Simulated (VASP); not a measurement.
# HCl in VASP: further runs

The runs below take HCl through molecular dynamics, with PBE+D3(BJ).

Everything below comes from runs of VASP 6.6.1. Logs are shortened: lines on timing, memory, paths and dates and some standing lists are left out, and cuts for length are marked.

### Step 1. The cell of the first run

The cell holds a disordered packing, 20 atoms: a = 7.990 Å, b = 7.990 Å, c = 7.990 Å, α = 90.00°, β = 90.00°, γ = 90.00°.

### Step 2. Molecular dynamics, PBE+D3(BJ)

Contents of INCAR:

```
SYSTEM = HCl
PREC     = Accurate       ! precision mode
ENCUT    = 520            ! plane-wave cutoff, eV
EDIFF    = 1E-5           ! SCF threshold, eV
ISMEAR   = -1             ! smearing method
SIGMA    = 0.02           ! smearing width, eV
LREAL    = Auto         
LASPH    = .True.         ! aspherical terms in the spheres
NELM     = 100            ! most SCF steps
ALGO     = Normal         ! electronic algorithm
ISIF     = 2              ! what is computed and relaxed
LWAVE    = .False.        ! write WAVECAR
LCHARG   = .True.         ! write CHGCAR
GGA      = PE             ! functional
IVDW     = 12             ! dispersion correction
NBANDS   = 56             ! bands
IBRION   = 0              ! ionic algorithm
NSW      = 40             ! ionic steps
POTIM    = 0.5            ! step
TEBEG    = 250.0        
TEEND    = 250.0        
ISYM     = 0            
NELMIN   = 4            
RANDOM_SEED= 575264 0 0   
MDALGO   = 3            
LANGEVIN_GAMMA= 20 20
```

Contents of KPOINTS:

```
regular mesh
0
Gamma
  1 1 1
  0 0 0
```

Contents of POSCAR:

```
HCl
1.0
    7.9895700000      0.0000000000      0.0000000000
    0.0000000000      7.9895700000      0.0000000000
    0.0000000000      0.0000000000      7.9895700000
Cl H
10 10
Direct
    0.5803286500      0.5577225500      0.9166461200
    0.0367549000      0.3331486500      0.9822205100
    0.2143847500      0.7434703500      0.6757367700
    0.4188220900      0.5135514600      0.3684398500
    0.8527791600      0.9148481000      0.8325726100
    0.8420935800      0.6942765800      0.2509147500
    0.6459665500      0.1926997100      0.1365661000
    0.8108367700      0.3688025100      0.5895018700
    0.0623354200      0.0964946500      0.3657198900
    0.3845194100      0.1419465200      0.6494345800
    0.5756689300      0.4059805400      0.9832918200
   -0.0268943100      0.3533838200      0.8328379500
    0.3120966800      0.6724516800      0.5636498900
    0.5684096400      0.4839101900      0.4264753700
    0.8385906100      0.9644538100      0.6784570500
    0.7526390500      0.6529702900      0.1204265200
    0.7974035500      0.2199268300      0.0788227300
    0.9058614800      0.2719617000      0.4934280800
    0.1885979800      0.1295559700      0.4685427200
    0.3338319100     -0.0128738100      0.6767440000
```

Potentials or basis: VASP PAW PBE potentials, release 64 (Cl, H).

Command:

```
$ cat potpaw_PBE.64/Cl/POTCAR potpaw_PBE.64/H/POTCAR > POTCAR
$ mpirun -np 1 vasp_gam > vasp.out
```

OUTCAR:

```text
SYSTEM = HCl
   PREC = Accurate
   ENCUT = 520
   EDIFF = 1E-5
   ISMEAR = -1
   LREAL = Auto
   LASPH = .True.
   NELM = 100
   ISIF = 2
   GGA = PE
   IVDW = 12
   IBRION = 0
   NSW = 40
   POTIM = 0.5
   TEBEG = 250.0
   ISYM = 0
   NELMIN = 4
 IVDW          = 12

 ion  position               nearest neighbor table
   1  0.580  0.558  0.917-  11 1.32
   2  0.037  0.333  0.982-  12 1.31
   3  0.214  0.743  0.676-  13 1.32
   4  0.419  0.514  0.368-  14 1.30
   5  0.853  0.915  0.833-  15 1.30
   6  0.842  0.694  0.251-  16 1.31
[... 12 lines left out ...]
  19  0.189  0.130  0.469-   9 1.33
  20  0.334  0.987  0.677-  10 1.32

IMPORTANT INFORMATION: All symmetrisations will be switched off!
NOSYMM: (Re-)initialisation of all symmetry stuff for point group C_1.

----------------------------------------------------------------------------------------

                                     Primitive cell

  volume of cell :     510.0000

  direct lattice vectors                    reciprocal lattice vectors
     7.989570000  0.000000000  0.000000000     0.125163181  0.000000000  0.000000000
     0.000000000  7.989570000  0.000000000     0.000000000  0.125163181  0.000000000
     0.000000000  0.000000000  7.989570000     0.000000000  0.000000000  0.125163181

  length of vectors
     7.989570000  7.989570000  7.989570000     0.125163181  0.125163181  0.125163181

  position of ions in fractional coordinates (direct lattice)
     0.580328650  0.557722550  0.916646120
     0.036754900  0.333148650  0.982220510
     0.214384750  0.743470350  0.675736770
     0.418822090  0.513551460  0.368439850
     0.852779160  0.914848100  0.832572610
     0.842093580  0.694276580  0.250914750
[... 12 lines left out ...]
     0.188597980  0.129555970  0.468542720
     0.333831910  0.987126190  0.676744000

  ion indices of the primitive-cell ions
   primitive index   ion index
                 1           1
                 2           2
                 3           3
                 4           4
                 5           5
                 6           6
[... 12 lines left out ...]
                19          19
                20          20

----------------------------------------------------------------------------------------

 KPOINTS: regular mesh

Automatic generation of k-mesh.
 Grid dimensions read from file:
 generate k-points for:    1    1    1

 Generating k-lattice:

  Cartesian coordinates                     Fractional coordinates (reciprocal lattice)
     0.125163181  0.000000000  0.000000000     1.000000000  0.000000000  0.000000000
     0.000000000  0.125163181  0.000000000     0.000000000  1.000000000  0.000000000
     0.000000000  0.000000000  0.125163181     0.000000000  0.000000000  1.000000000

  Length of vectors
     0.125163181  0.125163181  0.125163181

  Shift w.r.t. Gamma in fractional coordinates (k-lattice)
     0.000000000  0.000000000  0.000000000

 Subroutine IBZKPT returns following result:
 ===========================================

 Found      1 irreducible k-points:

 Following reciprocal coordinates:
            Coordinates               Weight
  0.000000  0.000000  0.000000      1.000000
   k-points           NKPTS =      1   k-points in BZ     NKDIM =      1   number of bands    NBANDS=     56
   number of dos      NEDOS =    301   number of ions     NIONS =     20
   total plane-waves  NPLWV = 216000
   dimension x,y,z NGX =    60 NGY =   60 NGZ =   60
   dimension x,y,z NGXF=   120 NGYF=  120 NGZF=  120
   ions per type =              10  10
   NGX,Y,Z   is equivalent  to a cutoff of  12.48, 12.48, 12.48 a.u.
   NGXF,Y,Z  is equivalent  to a cutoff of  24.97, 24.97, 24.97 a.u.
 SYSTEM =  HCl
   PREC   = accura    normal or accurate (medium, high low for compatibility)
   ISTART =      0    job   : 0-new  1-cont  2-samecut
   ICHARG =      2    charge: 1-file 2-atom 10-const
   ISPIN  =      1    spin polarized calculation?
   LNONCOLLINEAR =      F non collinear calculations
   LSORBIT =      F    spin-orbit coupling
   LASPH  =      T    aspherical Exc in radial PAW
   ENCUT  =  520.0 eV  38.22 Ry    6.18 a.u.  14.86 14.86 14.86*2*pi/ulx,y,z
   NELM   =    100;   NELMIN=  4; NELMDL= -5     # of ELM steps
   EDIFF  = 0.1E-04   stopping-criterion for ELM
   LREAL  =      T    real-space projection
   EDIFFG = 0.1E-03   stopping-criterion for IOM
   NSW    =     40    number of steps for IOM
   IBRION =      0    ionic relax: 0-MD 1-quasi-New 2-CG
   NFREE  =      0    steps in history (QN), initial steepest desc. (CG)
   ISIF   =      2    stress and relaxation
   ISYM   =      0    0-nonsym 1-usesym 2-fastsym
   POTIM  = 0.5000    time-step for ionic-motion
   TEBEG  =  250.0;   TEEND  = 250.0 temperature during run
   PSTRESS=    0.0 pullay stress
   NELECT =      80.0000    total number of electrons
   NUPDOWN=      -1.0000    fix difference up-down
   EMIN   =  10.00;   EMAX   =-10.00  energy-range for DOS
   EFERMI =   0.00;   METHOD = LEGACY
   ISMEAR =    -1;   SIGMA  =   0.02  broadening in eV -4-tet -1-fermi 0-gaus
   EFERMI_NEDOS =   21; number of points for ismear=-14 and -15
   IALGO  =     38    algorithm
   IMIX   =      4    mixing-type and parameters
     AMIX     =   0.40;   BMIX     =  1.00
     AMIX_MAG =   1.60;   BMIX_MAG =  1.00
  volume/ion in A,a.u.               =      25.50       172.08
  Fermi-wavevector in a.u.,A,eV,Ry     =   0.882907  1.668452 10.606068  0.779524
  Thomas-Fermi vector in A             =   2.003601
   LORBIT       =      0    0 simple, 1 ext, 2 COOP (PROOUT), +10 PAW based schemes
   GGA     = PE    functional components
   LHFCALC =     F    Hartree Fock is set to
   AEXX    =    0.0000 exact exchange contribution
   IVDW    =    12    specifies the selected vdW correction
   LEPSILON=     F    determine dielectric tensor
   LRPA    =     F    only Hartree local field effects (RPA)
 molecular dynamics for ions
 non-spin polarized calculation
  energy-cutoff  :      520.00
  volume of cell :      510.00
 maximum number of plane-waves:      6807
 NGX is ok and might be reduce to    60
   NGX = 29   NGY = 29   NGZ = 29

--------------------------------------- Ionic step        1  -------------------------------------------

 number of electron      79.9999998 magnetization

 Free energy of the ion-electron system (eV)
  ---------------------------------------------------
  ext. energy  EPLUGINS =         0.00000000
  ---------------------------------------------------
  free energy    TOTEN  =       -61.98837229 eV

  energy without entropy =      -61.98837229  energy(sigma->0) =      -61.98837229

------------------------ aborting loop because EDIFF is reached ----------------------------------------

 Edisp (eV)   -1.26132

 E8    (eV) :    -0.3776

  FORCE on cell =-STRESS in cart. coord.  units (eV):
  Direction    XX          YY          ZZ          XY          YZ          ZX
  --------------------------------------------------------------------------------------
  -------------------------------------------------------------------------------------
  Total      -1.01148    -0.41727    -0.87100    -0.23232     0.08193    -0.40818
  in kB      -3.17758    -1.31085    -2.73627    -0.72985     0.25738    -1.28230
  external pressure =       -2.41 kB  Pullay stress =        0.00 kB

 VOLUME and BASIS-vectors are now :
 -----------------------------------------------------------------------------
  energy-cutoff  :      520.00
  volume of cell :      510.00
      direct lattice vectors                 reciprocal lattice vectors
     7.989570000  0.000000000  0.000000000     0.125163181  0.000000000  0.000000000
     0.000000000  7.989570000  0.000000000     0.000000000  0.125163181  0.000000000
     0.000000000  0.000000000  7.989570000     0.000000000  0.000000000  0.125163181
[... 166 lines left out ...]
  energy  without entropy=      -63.2314510181  energy(sigma->0) =      -63.23145102

  ENERGY OF THE ELECTRON-ION-THERMOSTAT SYSTEM (eV)
  ---------------------------------------------------
% ion-electron   TOTEN  =       -63.231451  see above
  kinetic energy EKIN   =         0.616840
  kin. lattice  EKIN_LAT=         0.000000  (temperature  238.60 K)
  nose potential ES     =         0.000000
  nose kinetic   EPS    =         0.000000
  ---------------------------------------------------
  total energy   ETOTAL =       -62.614611 eV

[... ionic steps 4 to 37 ...]

--------------------------------------- Ionic step       38  -------------------------------------------

 number of electron      80.0000001 magnetization

------------------------ aborting loop because EDIFF is reached ----------------------------------------

 Edisp (eV)   -1.26832

 E8    (eV) :    -0.3804

  FORCE on cell =-STRESS in cart. coord.  units (eV):
  Direction    XX          YY          ZZ          XY          YZ          ZX
  --------------------------------------------------------------------------------------
  -------------------------------------------------------------------------------------
  Total      -0.23951    -0.68435    -0.48249    -0.23455     0.33904    -0.95977
  in kB      -0.75244    -2.14992    -1.51574    -0.73685     1.06509    -3.01513
  external pressure =       -1.47 kB  Pullay stress =        0.00 kB
[... 109 lines left out ...]
  ENERGY OF THE ELECTRON-ION-THERMOSTAT SYSTEM (eV)
  ---------------------------------------------------
% ion-electron   TOTEN  =       -63.037259  see above
  kinetic energy EKIN   =         0.388373
  kin. lattice  EKIN_LAT=         0.000000  (temperature  150.23 K)
  nose potential ES     =         0.000000
  nose kinetic   EPS    =         0.000000
  ---------------------------------------------------
  total energy   ETOTAL =       -62.648886 eV

--------------------------------------- Ionic step       40  -------------------------------------------

 number of electron      80.0000001 magnetization

 Free energy of the ion-electron system (eV)
  ---------------------------------------------------
  ext. energy  EPLUGINS =         0.00000000
  ---------------------------------------------------
  free energy    TOTEN  =       -61.76355388 eV

  energy without entropy =      -61.76355388  energy(sigma->0) =      -61.76355388

 E-fermi :  -3.0691     XC(G=0):  -6.0619

 val. band max:       -3.5731491975   @ k =   0.0000   0.0000   0.0000
 cond. band min:       1.8799397840   @ k =   0.0000   0.0000   0.0000
 fundamental gap:      5.4530889815
 Fermi energy:        -3.0690811896

 k-point     1 :       0.0000    0.0000    0.0000
  band No.  band energies     occupation
      1     -17.9126      2.00000
      2     -17.7127      2.00000
      3     -17.6135      2.00000
      4     -17.5125      2.00000
      5     -17.3400      2.00000
      6     -17.3186      2.00000
[... 44 lines left out ...]
     51       4.7981      0.00000
     52       5.0700      0.00000
 [bands above 52 left out]

------------------------ aborting loop because EDIFF is reached ----------------------------------------

 Edisp (eV)   -1.26848

 E8    (eV) :    -0.3804

  FORCE on cell =-STRESS in cart. coord.  units (eV):
  Direction    XX          YY          ZZ          XY          YZ          ZX
  --------------------------------------------------------------------------------------
  -------------------------------------------------------------------------------------
  Total      -0.40944    -0.37688    -0.67590    -0.76885     0.22249    -0.80571
  in kB      -1.28628    -1.18398    -2.12336    -2.41535     0.69895    -2.53116
  external pressure =       -1.53 kB  Pullay stress =        0.00 kB

 VOLUME and BASIS-vectors are now :
 -----------------------------------------------------------------------------
  energy-cutoff  :      520.00
  volume of cell :      510.00
      direct lattice vectors                 reciprocal lattice vectors
     7.989570000  0.000000000  0.000000000     0.125163181  0.000000000  0.000000000
     0.000000000  7.989570000  0.000000000     0.000000000  0.125163181  0.000000000
     0.000000000  0.000000000  7.989570000     0.000000000  0.000000000  0.125163181
[... 26 lines left out ...]
  FREE ENERGIE OF THE ION-ELECTRON SYSTEM (eV)
  ---------------------------------------------------
  free  energy   TOTEN  =       -63.0320360055 eV

  energy  without entropy=      -63.0320360054  energy(sigma->0) =      -63.03203601

  ENERGY OF THE ELECTRON-ION-THERMOSTAT SYSTEM (eV)
  ---------------------------------------------------
% ion-electron   TOTEN  =       -63.032036  see above
  kinetic energy EKIN   =         0.392514
  kin. lattice  EKIN_LAT=         0.000000  (temperature  151.83 K)
  nose potential ES     =         0.000000
  nose kinetic   EPS    =         0.000000
  ---------------------------------------------------
  total energy   ETOTAL =       -62.639522 eV
```

Run time: 7.9 min. Hardware: 1 thread of Intel Xeon 6975P-C (Granite Rapids), shared host; peak memory 0.55 GiB.

Results:

```
Dispersion energy per atom : -0.063 eV
```

The path:
| step | potential energy change (eV) | largest force (eV/Å) | pressure (GPa) | volume (Å³) | temperature (K) |
| --- | --- | --- | --- | --- | --- |
| 1 | 0.0000 | 0.3886 | -0.24 | 510.00 | 248 |
| 2 | 0.0053 | 0.4294 | -0.20 | 510.00 | 242 |
| 3 | 0.0182 | 0.6330 | -0.15 | 510.00 | 239 |
| 4 | 0.0364 | 0.9641 | -0.07 | 510.00 | 235 |
| 5 | 0.0567 | 1.2248 | -0.01 | 510.00 | 231 |
| 6 | 0.0735 | 1.3611 | 0.05 | 510.00 | 229 |
| 7 | 0.0837 | 1.4030 | 0.10 | 510.00 | 225 |
| 8 | 0.0840 | 1.2945 | 0.15 | 510.00 | 223 |
| 9 | 0.0766 | 1.0661 | 0.17 | 510.00 | 229 |
| 10 | 0.0668 | 0.7884 | 0.19 | 510.00 | 246 |
| 11 | 0.0598 | 0.6843 | 0.18 | 510.00 | 256 |
| 12 | 0.0559 | 0.4900 | 0.17 | 510.00 | 261 |
| 13 | 0.0619 | 0.4846 | 0.14 | 510.00 | 266 |
| 14 | 0.0794 | 0.7188 | 0.11 | 510.00 | 261 |
| 15 | 0.1059 | 0.9257 | 0.09 | 510.00 | 247 |
| 16 | 0.1338 | 1.0401 | 0.05 | 510.00 | 233 |
| 17 | 0.1587 | 1.0226 | 0.00 | 510.00 | 224 |
| 18 | 0.1749 | 0.9596 | -0.03 | 510.00 | 219 |
| 19 | 0.1807 | 0.8929 | -0.05 | 510.00 | 224 |
| 20 | 0.1826 | 0.9223 | -0.06 | 510.00 | 228 |
| 21 | 0.1803 | 0.9321 | -0.05 | 510.00 | 224 |
| 22 | 0.1734 | 0.8766 | -0.02 | 510.00 | 222 |
| 23 | 0.1663 | 0.7607 | 0.00 | 510.00 | 223 |
| 24 | 0.1628 | 0.6673 | 0.04 | 510.00 | 220 |
| 25 | 0.1636 | 0.5423 | 0.08 | 510.00 | 216 |
| 26 | 0.1712 | 0.4859 | 0.12 | 510.00 | 209 |
| 27 | 0.1846 | 0.6097 | 0.19 | 510.00 | 205 |
| 28 | 0.2029 | 0.7753 | 0.24 | 510.00 | 202 |
| 29 | 0.2253 | 0.9680 | 0.28 | 510.00 | 194 |
| 30 | 0.2443 | 1.2442 | 0.29 | 510.00 | 185 |
| 31 | 0.2595 | 1.4836 | 0.29 | 510.00 | 176 |
| 32 | 0.2656 | 1.6184 | 0.26 | 510.00 | 172 |
| 33 | 0.2610 | 1.6219 | 0.21 | 510.00 | 167 |
| 34 | 0.2473 | 1.4670 | 0.13 | 510.00 | 165 |
| 35 | 0.2311 | 1.1826 | 0.04 | 510.00 | 167 |
| 36 | 0.2185 | 0.8537 | -0.04 | 510.00 | 163 |
| 37 | 0.2121 | 0.6403 | -0.10 | 510.00 | 164 |
| 38 | 0.2107 | 0.6090 | -0.15 | 510.00 | 159 |
| 39 | 0.2124 | 0.6437 | -0.16 | 510.00 | 150 |
| 40 | 0.2177 | 0.7512 | -0.15 | 510.00 | 152 |

Caveat: the k points lie up to 0.79 Å⁻¹ apart.

### Step 3. Molecular dynamics, PBE+D3(BJ)

Contents of INCAR:

```
SYSTEM = HCl
PREC = Accurate ; ENCUT = 520
EDIFF = 1E-5 ; ISMEAR = -1
SIGMA = 0.02 ; LREAL = Auto
LASPH = .TRUE. ; NELM = 60
ALGO = Normal ; ISIF = 2
LWAVE = .FALSE. ; LCHARG = .FALSE.
GGA = PE ; IVDW = 12
NBANDS = 56 ; IBRION = 0
NSW = 40 ; POTIM = 0.5
TEBEG = 250.0 ; TEEND = 250.0
ISYM = 0 ; NELMIN = 4
RANDOM_SEED = 938646 0 0 ; MDALGO = 2
SMASS = 0
```

Contents of KPOINTS:

```
regular mesh
0
G
  1 1 1
  0 0 0
```

Contents of POSCAR:

```
HCl
1.0
    7.9895700000      0.0000000000      0.0000000000
    0.0000000000      7.9895700000      0.0000000000
    0.0000000000      0.0000000000      7.9895700000
Cl H
10 10
Direct
    0.5888286300      0.5361704500      0.9149527900
    0.0355638400      0.3564342900      0.9745239900
    0.1863352000      0.7368789700      0.7148526900
    0.3818117700      0.4991197100      0.3735841600
    0.8040224800      0.8897138800      0.8173975700
    0.8274115100      0.7039401200      0.2472746000
    0.6228973300      0.1767434500      0.1499375100
    0.8025067500      0.3903562200      0.5880449200
    0.0751125500      0.1108007000      0.3707747100
    0.3782884800      0.1080807600      0.6634533000
    0.5990311000      0.3887568300      0.9941635800
    0.0358294700      0.3950914800      0.8204974400
    0.2928574700      0.6720506800      0.6013699300
    0.5258962400      0.5743445700      0.3999763200
    0.8568416300      1.0324130000      0.7461405300
    0.7380407100      0.6193232600      0.1277222100
    0.6858793100      0.0396994900      0.0862303500
    0.8825268400      0.3240479400      0.4634014200
    0.1992103500      0.0932980900      0.4706617900
    0.3310394700     -0.0464740600      0.7002829200
```

Potentials or basis: VASP PAW PBE potentials, release 64 (Cl, H).

Command:

```
$ cat potpaw_PBE.64/Cl/POTCAR potpaw_PBE.64/H/POTCAR > POTCAR
$ mpirun -np 1 vasp_gam > vasp.out
```

Run time: 6 min. Hardware: 1 thread of Intel Xeon 6975P-C (Granite Rapids), shared host; peak memory 0.54 GiB.

Results (log left out):

```
Dispersion energy per atom : -0.062 eV
```

Caveat: the k points lie up to 0.79 Å⁻¹ apart.
